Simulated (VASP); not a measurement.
Data:

```
CELL_PARAMETERS angstrom
      3.73797     0.00000     0.00000
      0.00000     3.73797     0.00000
      0.00000     0.00000     3.73797
ATOMIC_POSITIONS crystal
  Cu 0.00000 0.50000 0.50000
  Cu 0.50000 0.00000 0.50000
  Cu 0.50000 0.50000 0.00000
  Au 0.00000 0.00000 0.00000
```

Computed with r2SCAN meta-GGA, VASP's PBE PAW potentials (set 64) (plane waves; VASP 6.6.1). Numerical set-up: 400 eV cut-off, 9×9×9 Γ-centred mesh, tetrahedra with Blöchl corrections, potentials Cu Au.

The cores are frozen, which limits the accuracy of field gradients.

Give the principal components of the electric field gradient (V/Å²) and the asymmetry η at each nucleus.

| atom | Vxx | Vyy | Vzz | η |
|---|---|---|---|---|
| Cu1 | -9.8 | -9.8 | 19.6 | 0.00 |
| Cu2 | -9.8 | -9.8 | 19.6 | 0.00 |
| Cu3 | -9.8 | -9.8 | 19.6 | 0.00 |
| Au4 | 0.0 | 0.0 | 0.0 | - |

The compound is Cu3Au in the L1_2 structure. It was relaxed first.
